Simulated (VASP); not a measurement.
Given:

Space group Pm-3m (No. 221); a = 4.2482 Å, b = 4.2482 Å, c = 4.2482 Å, α = 90.00°, β = 90.00°, γ = 90.00°

```tsv
atom	site	symmetry	x	y	z
Cs	1a	m-3m	0.0000	0.0000	0.0000
Br	1b	m-3m	0.5000	0.5000	0.5000
```

Method: PBEsol GGA, VASP's PBE PAW potentials (set 64) (plane waves; VASP 6.6.1). Settings: 480 eV cut-off, 6×6×6 Γ-centred mesh, Gaussian smearing of 0.050 eV, potentials Cs_sv Br.

Each relaxation starts from this cell; other phases were not tried.

Question: The cell is relaxed at 1 GPa. What happens?

Answer: The volume per atom goes from 38.33 to 36.30 Å³ (-5.3 %), and the cell becomes a = 4.172 Å, b = 4.172 Å, c = 4.172 Å, α = 90.00°, β = 90.00°, γ = 90.00°, space group Pm-3m. The gap on the mesh goes from 4.42 to 4.63 eV.

Question: The cell is relaxed at 10 GPa. What happens?

Answer: The volume per atom goes from 38.33 to 28.61 Å³ (-25.4 %), and the cell becomes a = 3.8534 Å, b = 3.8534 Å, c = 3.8534 Å, α = 90.00°, β = 90.00°, γ = 90.00°, space group Pm-3m. The gap on the mesh goes from 4.42 to 3.97 eV.

Failed runs are left out, and for metals the shear rows, which the mesh's noise covers.

The compound is CsBr in the CsCl type structure.
